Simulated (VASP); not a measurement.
Level of theory: PBEsol GGA, VASP's PBE PAW potentials (set 64) (plane waves; VASP 6.6.1).

VASP ran on this input.

**INCAR**
```
LCHARG  =  .FALSE.
EDIFF  =  1E-6   ! SCF stop (eV)
SIGMA  =  0.05   ! width (eV)
ISMEAR  =  0   ! Gaussian
NELM  =  100   ! most electronic steps
PREC  =  Accurate
LREAL  =  .FALSE.
ENCUT  =  620   ! plane-wave cut-off (eV)
IBRION  =  2   ! conjugate gradients
SYSTEM  =  SnO
NSW  =  40
LMAXMIX  =  4   ! l cut-off of mixed one-centre charges
EDIFFG  =  -0.005   ! ionic stop
LWAVE  =  .FALSE.
ALGO  =  Normal
GGA  =  PS   ! PBEsol
ISIF  =  4   ! ions and shape, fixed volume
LASPH  =  .TRUE.   ! aspherical one-centre terms
```

**KPOINTS**
```
Automatic mesh
0
Gamma
7 7 5
0 0 0
```

### POSCAR
```
SnO
1
    3.6910344405     0.0000000000     0.0000000000
    0.0000000000     3.6910344405     0.0000000000
    0.0000000000     0.0000000000     4.5899623731
Sn O
2 2
Direct
  0.5000000000   0.0000000000   0.7563732526
  0.0000000000   0.5000000000   0.2436267474
  0.5000000000   0.5000000000   0.0000000000
  0.0000000000   0.0000000000   0.0000000000
```

POTCAR, in this order: Sn_d O (PBE.64 set). Program: vasp_std.

The run wrote:

File OUTCAR:
```
 ion  position               nearest neighbor table
   1  0.500  0.000  0.756-   3 2.16   4 2.16   3 2.16   4 2.16   2 3.44   2 3.44   2 3.44   2 3.44
                             2 3.51   2 3.51   2 3.51   2 3.51
   2  0.000  0.500  0.244-   3 2.16   4 2.16   4 2.16   3 2.16   1 3.44   1 3.44   1 3.44   1 3.44
                             1 3.51   1 3.51   1 3.51   1 3.51
   3  0.500  0.500  0.000-   1 2.16   2 2.16   1 2.16   2 2.16
   4  0.000  0.000  0.000-   1 2.16   2 2.16   2 2.16   1 2.16
  LATTYP: Found a simple tetragonal cell.
 ALAT       =     3.6910344405
 C/A-ratio  =     1.2435436318
 Subroutine PRICEL returns:
 Original cell was already a primitive cell.
 Subroutine GETGRP returns: Found 16 space group operations
The static configuration has the point symmetry D_2d.
 The point group associated with its full space group is D_4h.
The dynamic configuration has the point symmetry D_2d.
 Subroutine INISYM returns: Found 16 space group operations
 Subroutine IBZKPT returns following result:
 Found     30 irreducible k-points:

 Following reciprocal coordinates:
            Coordinates               Weight
  0.000000  0.000000  0.000000      1.000000
  0.142857  0.000000  0.000000      4.000000
  0.285714  0.000000  0.000000      4.000000
  0.428571  0.000000  0.000000      4.000000
  0.142857  0.142857  0.000000      4.000000
  0.285714  0.142857  0.000000      8.000000
  0.428571  0.142857  0.000000      8.000000
  0.285714  0.285714  0.000000      4.000000
  0.428571  0.285714  0.000000      8.000000
  0.428571  0.428571  0.000000      4.000000
  0.000000  0.000000  0.200000      2.000000
  0.142857  0.000000  0.200000      8.000000
  0.285714  0.000000  0.200000      8.000000
  0.428571  0.000000  0.200000      8.000000
  0.142857  0.142857  0.200000      8.000000
  0.285714  0.142857  0.200000     16.000000
  0.428571  0.142857  0.200000     16.000000
  0.285714  0.285714  0.200000      8.000000
...
```

**OSZICAR**
```
       N       E                     dE             d eps       ncg     rms          rms(c)
DAV:   1     0.427231033709E+03    0.42723E+03   -0.23011E+04  1448   0.296E+03
DAV:   2     0.343425527830E+02   -0.39289E+03   -0.38685E+03  1504   0.625E+02
DAV:   3    -0.246990161800E+02   -0.59042E+02   -0.58274E+02  1728   0.204E+02
DAV:   4    -0.270667444509E+02   -0.23677E+01   -0.23648E+01  1640   0.446E+01
DAV:   5    -0.271282072220E+02   -0.61463E-01   -0.61454E-01  1848   0.743E+00    0.110E+01
DAV:   6    -0.240283785411E+02    0.30998E+01   -0.18538E+01  2464   0.484E+01    0.444E+00
DAV:   7    -0.240474772912E+02   -0.19099E-01   -0.16519E+00  1456   0.882E+00    0.253E+00
DAV:   8    -0.240394543728E+02    0.80229E-02   -0.50947E-01  2288   0.586E+00    0.101E+00
DAV:   9    -0.240160701591E+02    0.23384E-01   -0.16759E-01  2264   0.480E+00    0.212E-01
DAV:  10    -0.240172442356E+02   -0.11741E-02   -0.13597E-02  2112   0.122E+00    0.110E-01
DAV:  11    -0.240170097361E+02    0.23450E-03   -0.21781E-03  2304   0.553E-01    0.265E-02
DAV:  12    -0.240170483186E+02   -0.38583E-04   -0.35333E-04  1544   0.120E-01    0.341E-02
DAV:  13    -0.240170331216E+02    0.15197E-04   -0.72195E-05  2232   0.100E-01    0.328E-03
DAV:  14    -0.240170339122E+02   -0.79056E-06   -0.67041E-06  1520   0.190E-02
   1 F= -.24017034E+02 E0= -.24016654E+02  d E =-.240170E+02
       N       E                     dE             d eps       ncg     rms          rms(c)
DAV:   1    -0.239694231227E+02    0.47610E-01   -0.55563E+01  1808   0.539E+01    0.159E+00
DAV:   2    -0.241260421097E+02   -0.15662E+00   -0.17673E+00  1928   0.108E+01    0.607E-01
DAV:   3    -0.241273224871E+02   -0.12804E-02   -0.57252E-02  2040   0.196E+00    0.451E-01
DAV:   4    -0.241260252667E+02    0.12972E-02   -0.33210E-03  2232   0.698E-01    0.143E-01
DAV:   5    -0.241259695645E+02    0.55702E-04   -0.89564E-04  2120   0.295E-01    0.264E-02
DAV:   6    -0.241259764054E+02   -0.68408E-05   -0.57000E-05  1696   0.818E-02    0.118E-02
DAV:   7    -0.241259780687E+02   -0.16633E-05   -0.62933E-06  1704   0.412E-02    0.234E-03
DAV:   8    -0.241259783317E+02   -0.26300E-06   -0.97493E-07   864   0.158E-02
   2 F= -.24125978E+02 E0= -.24125767E+02  d E =-.108944E+00
       N       E                     dE             d eps       ncg     rms          rms(c)
DAV:   1    -0.241259574903E+02    0.20578E-04   -0.58642E-02  1776   0.153E+00    0.496E-02
DAV:   2    -0.241261037897E+02   -0.14630E-03   -0.16106E-03  2088   0.375E-01    0.193E-02
DAV:   3    -0.241260997332E+02    0.40565E-05   -0.20144E-05  1848   0.536E-02    0.122E-02
DAV:   4    -0.241260981129E+02    0.16204E-05   -0.45761E-06  1648   0.409E-02    0.316E-03
DAV:   5    -0.241260981127E+02    0.14825E-09   -0.13375E-06   864   0.120E-02
   3 F= -.24126098E+02 E0= -.24125890E+02  d E =-.109064E+00
       N       E                     dE             d eps       ncg     rms          rms(c)
DAV:   1    -0.241692455933E+02   -0.43147E-01   -0.17883E+00  1624   0.114E+01    0.117E+00
DAV:   2    -0.241499452450E+02    0.19300E-01   -0.66839E-02  1824   0.379E+00    0.720E-01
DAV:   3    -0.241372893339E+02    0.12656E-01   -0.13114E-02  2136   0.210E+00    0.107E-01
DAV:   4    -0.241374118294E+02   -0.12250E-03   -0.33764E-03  1768   0.500E-01    0.483E-02
DAV:   5    -0.241374073651E+02    0.44643E-05   -0.22232E-04  1912   0.133E-01    0.114E-02
DAV:   6    -0.241374022987E+02    0.50664E-05   -0.21665E-05  1920   0.535E-02    0.475E-03
DAV:   7    -0.241374022865E+02    0.12210E-07   -0.19969E-06  1200   0.196E-02
   4 F= -.24137402E+02 E0= -.24137165E+02  d E =-.113042E-01
       N       E                     dE             d eps       ncg     rms          rms(c)
DAV:   1    -0.241787050878E+02   -0.41303E-01   -0.20914E+00  1584   0.123E+01    0.127E+00
DAV:   2    -0.241563782471E+02    0.22327E-01   -0.80728E-02  1840   0.412E+00    0.778E-01
DAV:   3    -0.241415782939E+02    0.14800E-01   -0.15156E-02  2112   0.218E+00    0.119E-01
DAV:   4    -0.241416730584E+02   -0.94765E-04   -0.36698E-03  1808   0.533E-01    0.527E-02
DAV:   5    -0.241416682253E+02    0.48332E-05   -0.28009E-04  1896   0.149E-01    0.128E-02
DAV:   6    -0.241416614574E+02    0.67679E-05   -0.28456E-05  2000   0.595E-02    0.514E-03
DAV:   7    -0.241416614816E+02   -0.24173E-07   -0.26237E-06  1288   0.213E-02
   5 F= -.24141661E+02 E0= -.24141339E+02  d E =-.155634E-01
       N       E                     dE             d eps       ncg     rms          rms(c)
DAV:   1    -0.241417229670E+02   -0.61510E-04   -0.31555E-03  1608   0.477E-01    0.490E-02
DAV:   2    -0.241416889330E+02    0.34034E-04   -0.12009E-04  2072   0.178E-01    0.301E-02
DAV:   3    -0.241416663054E+02    0.22628E-04   -0.21966E-05  2008   0.863E-02    0.467E-03
DAV:   4    -0.241416664641E+02   -0.15867E-06   -0.58756E-06  1560   0.197E-02
   6 F= -.24141666E+02 E0= -.24141339E+02  d E =-.155684E-01
       N       E                     dE             d eps       ncg     rms          rms(c)
DAV:   1    -0.241415856746E+02    0.80631E-04   -0.80405E-02  1768   0.182E+00    0.686E-02
DAV:   2    -0.241417821628E+02   -0.19649E-03   -0.23580E-03  2064   0.486E-01    0.306E-02
DAV:   3    -0.241417670429E+02    0.15120E-04   -0.36193E-05  2088   0.735E-02    0.171E-02
DAV:   4    -0.241417618091E+02    0.52338E-05   -0.77136E-06  1984   0.518E-02    0.368E-03
DAV:   5    -0.241417620521E+02   -0.24296E-06   -0.28490E-06  1136   0.180E-02
   7 F= -.24141762E+02 E0= -.24141440E+02  d E =-.955880E-04
       N       E                     dE             d eps       ncg     rms          rms(c)
DAV:   1    -0.241417608519E+02    0.95728E-06   -0.29637E-03  1760   0.351E-01    0.136E-02
DAV:   2    -0.241417683475E+02   -0.74956E-05   -0.89297E-05  2056   0.948E-02    0.583E-03
DAV:   3    -0.241417679456E+02    0.40183E-06   -0.10086E-06   864   0.142E-02
   8 F= -.24141768E+02 E0= -.24141445E+02  d E =-.101482E-03
```

OUTCAR:
```
------------------------ aborting loop because EDIFF is reached ----------------------------------------
  FORCE on cell =-STRESS in cart. coord.  units (eV):
  Direction    XX          YY          ZZ          XY          YZ          ZX
  --------------------------------------------------------------------------------------
  Total        1.7524360      1.7524360      1.7729081      0.0000000     -0.0000000      0.0000000
  in kB       44.9001130     44.9001130     45.4246395      0.0000000     -0.0000000      0.0000000
  external PRESSURE =      45.0749552 kB  Pullay stress =       0.0000000 kB
  volume of cell :       62.53
      direct lattice vectors                 reciprocal lattice vectors
     3.748275715  0.000000000  0.000000000     0.266789339  0.000000000  0.000000000
     0.000000000  3.748275715 -0.000000000     0.000000000  0.266789339  0.000000000
     0.000000000 -0.000000000  4.450842866     0.000000000  0.000000000  0.224676546
 POSITION                                       TOTAL-FORCE (eV/Angst)
 -----------------------------------------------------------------------------------
      1.87414     -0.00000      3.29162        -0.000000      0.000000     -0.002719
      0.00000      1.87414      1.15922         0.000000     -0.000000      0.002719
      1.87414      1.87414     -0.00000        -0.000000      0.000000      0.000000
      0.00000      0.00000      0.00000         0.000000     -0.000000      0.000000
 -----------------------------------------------------------------------------------
    total drift:                                0.000000      0.000000     -0.000000
  FREE ENERGIE OF THE ION-ELECTRON SYSTEM (eV)
  ---------------------------------------------------
  free  energy   TOTEN  =       -24.1417679456 eV

  energy  without entropy=      -24.1411228364  energy(sigma->0) =      -24.14144539

 reached required accuracy - stopping structural energy minimisation
```
(Selected blocks of OUTCAR.)

File CONTCAR:
```
SnO
   1.00000000000000
     3.7482757151979991    0.0000000000000000    0.0000000000000000
     0.0000000000000000    3.7482757151979991   -0.0000000000000000
     0.0000000000000000   -0.0000000000000000    4.4508428664419961
  Sn              O
     2     2
Direct
     0.5000000000000000    0.0000000000000000    0.7395498993091293
     0.0000000000000000    0.5000000000000000    0.2604501006908707
     0.5000000000000000    0.5000000000000000    0.0000000000000000
     0.0000000000000000    0.0000000000000000    0.0000000000000000
```

Without a dispersion term in the relaxation, distances and binding between the weakly bound layers, chains or molecules are unreliable, and so is what depends on them.

The compound is SnO in the litharge structure. This cell is one point of a volume scan, at 0.91 of the reference volume. Symmetry was kept, so distortions that lower it aren't found.
